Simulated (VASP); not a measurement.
Write the native input for VASP 6.6.1 that does the following.

- Task: single point
- Functional: optB88-vdW
- Potentials or basis: VASP PAW PBE potentials, release 64 (Cu, C)
- Cutoff: 520 eV
- k mesh: 12 × 12 × 1
- Occupations: fermi-dirac, width 0.05 eV
- Spin: no spin polarisation
- Further INCAR settings: ALGO = Normal; EDIFF = 1e-06

The structure of Cu5C2 lies in POSCAR:

```
Cu5C2
1.0
    2.5560000000      0.0000000000      0.0000000000
   -1.2780000000      2.2135609321      0.0000000000
    0.0000000000      0.0000000000     29.3480000000
Cu C
5 2
Direct
    0.0000000000      0.0000000000      0.2214801690
    0.3333333333      0.6666666667      0.2925923402
    0.6666666667      0.3333333333      0.3637045114
    0.0000000000      0.0000000000      0.4348166826
    0.3333333333      0.6666666667      0.5059288538
    0.3333333333      0.6666666667      0.7785198310
    0.6666666667      0.3333333333      0.7785198310
```

The cell was built by a generator and needn't be a form met in nature.

The input as run:

INCAR

```
AGGAC = 0.0
ALGO = Normal
EDIFF = 1E-6
ENCUT = 520
GGA = BO
ISIF = 2
ISMEAR = -1
LASPH = True
LCHARG = False
LREAL = False
LUSE_VDW = True
LWAVE = False
NELM = 100
PARAM1 = 0.1833333333
PARAM2 = 0.22
PREC = Accurate
SIGMA = 0.05
```

KPOINTS

```
k-points
0
Gamma
  12 12 1
```

Potentials or basis: VASP PAW PBE potentials, release 64 (Cu, C).

Command:

```console
$ cat potpaw_PBE.64/Cu/POTCAR potpaw_PBE.64/C/POTCAR > POTCAR
$ mpirun -np 1 vasp_std > vasp.out
```

It gave:

| Quantity | Value |
| --- | --- |
| Largest force | 0.029 eV/Å |
| Band gap on the k mesh | none (metal or under the smearing width) |

Caveat: the PAW data sets were made with another functional, which shifts forces and pressure a little.

Run time: 12 min on 1 thread of Intel(R) Xeon(R) Platinum 8488C (Sapphire Rapids) (shared host), peak memory 0.76 GiB.
